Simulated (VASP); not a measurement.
A VASP calculation is set up with these files.

**KPOINTS**
```
Automatic mesh
0
Gamma
6 6 6
0 0 0
```

POSCAR:
```
SrSe
1
    0.0000000000     3.1200000000     3.1200000000
    3.1200000000     0.0000000000     3.1200000000
    3.1200000000     3.1200000000     0.0000000000
Sr Se
1 1
Direct
  0.0000000000   0.0000000000   0.0000000000
  0.5000000000   0.5000000000   0.5000000000
```

INCAR:
```
SYSTEM = SrSe
PREC = Accurate
ENCUT = 400
EDIFF = 1E-6
NELM = 100
ALGO = Normal
LREAL = .FALSE.
LASPH = .TRUE.
ISMEAR = -1
SIGMA = 1.0
GGA = PE
LMAXMIX = 4
LWAVE = .FALSE.
LCHARG = .FALSE.
ISIF = 2
```

POTCAR, in this order: Sr_sv Se (PBE.64 set). Program: vasp_std.

The resulting files:

File standard output:
```
 POSCAR found type information on POSCAR SrSe
 POSCAR found :  2 types and       2 ions
 Reading from existing POTCAR
 Reading from existing POTCAR
 LDA part: xc-table for (Slater+PW92), standard interpolation
 POSCAR, INCAR and KPOINTS ok, starting setup
 WAVECAR not read
 entering main loop
       N       E                     dE             d eps       ncg     rms          rms(c)
DAV:   1     0.655461405135E+02    0.65546E+02   -0.65013E+03   384   0.978E+02
DAV:   2    -0.620591251097E+01   -0.71752E+02   -0.67791E+02   472   0.193E+02
DAV:   3    -0.987360082140E+01   -0.36677E+01   -0.36374E+01   504   0.429E+01
DAV:   4    -0.100758773928E+02   -0.20228E+00   -0.20163E+00   620   0.847E+00
DAV:   5    -0.100783895749E+02   -0.25122E-02   -0.24744E-02   496   0.928E-01    0.156E+01
DAV:   6    -0.996709350530E+01    0.11130E+00   -0.22862E-01   460   0.282E+00    0.953E+00
DAV:   7    -0.997087605479E+01   -0.37825E-02   -0.14614E-01   580   0.282E+00    0.956E-01
DAV:   8    -0.996875162370E+01    0.21244E-02   -0.17310E-02   460   0.673E-01    0.233E-01
DAV:   9    -0.996906693350E+01   -0.31531E-03   -0.80324E-04   480   0.212E-01    0.654E-02
DAV:  10    -0.996917993514E+01   -0.11300E-03   -0.14899E-04   496   0.786E-02    0.192E-02
DAV:  11    -0.996919610569E+01   -0.16171E-04   -0.36474E-05   492   0.304E-02    0.961E-03
DAV:  12    -0.996919796786E+01   -0.18622E-05   -0.98441E-06   464   0.108E-02    0.205E-03
DAV:  13    -0.996919810760E+01   -0.13974E-06   -0.35736E-06   276   0.380E-03

 -----------------------------------------------------------------------------
|                                                                             |
|           W    W    AA    RRRRR   N    N  II  N    N   GGGG   !!!           |
|           W    W   A  A   R    R  NN   N  II  NN   N  G    G  !!!           |
|           W    W  A    A  R    R  N N  N  II  N N  N  G       !!!           |
|           W WW W  AAAAAA  RRRRR   N  N N  II  N  N N  G  GGG   !            |
|           WW  WW  A    A  R   R   N   NN  II  N   NN  G    G                |
|           W    W  A    A  R    R  N    N  II  N    N   GGGG   !!!           |
|                                                                             |
|     Your highest band is occupied at some k-points! Unless you are          |
|     performing a calculation for an insulator or semiconductor, without     |
|     unoccupied bands, you have included TOO FEW BANDS!! Please increase     |
|     the parameter NBANDS in file INCAR to ensure that the highest band      |
|     is unoccupied at all k-points. It is always recommended to include      |
|     a few unoccupied bands to accelerate the convergence of                 |
|     molecular-dynamics runs (even for insulators or semiconductors),        |
|     since the presence of unoccupied bands improves wavefunction            |
|     prediction and helps to suppress 'band-crossings'.                      |
|                                                                             |
 -----------------------------------------------------------------------------

   1 F= -.99691981E+01 E0= -.87863439E+01  d E =-.236571E+01
```

OUTCAR:
```
------------------------ aborting loop because EDIFF is reached ----------------------------------------
  FORCE on cell =-STRESS in cart. coord.  units (eV):
  Direction    XX          YY          ZZ          XY          YZ          ZX
  --------------------------------------------------------------------------------------
  Total        1.0681441      1.0681441      1.0681441     -0.0000000     -0.0000000      0.0000000
  in kB       28.1738791     28.1738791     28.1738791     -0.0000000     -0.0000000      0.0000000
  external PRESSURE =      28.1738791 kB  Pullay stress =       0.0000000 kB
  volume of cell :       60.74
      direct lattice vectors                 reciprocal lattice vectors
     0.000000000  3.120000000  3.120000000    -0.160256410  0.160256410  0.160256410
     3.120000000  0.000000000  3.120000000     0.160256410 -0.160256410  0.160256410
     3.120000000  3.120000000  0.000000000     0.160256410  0.160256410 -0.160256410
 POSITION                                       TOTAL-FORCE (eV/Angst)
 -----------------------------------------------------------------------------------
      0.00000      0.00000      0.00000        -0.000000     -0.000000     -0.000000
      3.12000      3.12000      3.12000         0.000000      0.000000      0.000000
 -----------------------------------------------------------------------------------
    total drift:                               -0.000000      0.000000      0.000000
  FREE ENERGIE OF THE ION-ELECTRON SYSTEM (eV)
  ---------------------------------------------------
  free  energy   TOTEN  =        -9.9691981076 eV

  energy  without entropy=       -7.6034897850  energy(sigma->0) =       -8.78634395
```
(Selected blocks of OUTCAR.)

Q: Read the log: what went wrong, and how is it fixed?

A: The cause: SIGMA is far too large. The run ends without an error. Against the sound run, the energy per atom (σ→0) goes up by 0.238 eV/atom; the pressure rises by 1.53 GPa; the band gap goes up by 0.23 eV. To mend it, set ISMEAR = 0, set SIGMA = 0.05.

The mended run (PBE GGA, plane waves, VASP's PBE PAW potentials (set 64)) converges, and its OSZICAR ends with
```
   1 F= -.92625615E+01 E0= -.92625615E+01  d E =-.692061E-22
```

The compound is SrSe in the rock salt structure. The cell was not relaxed at this level. VASP warned that the highest band is occupied, so more bands are needed.
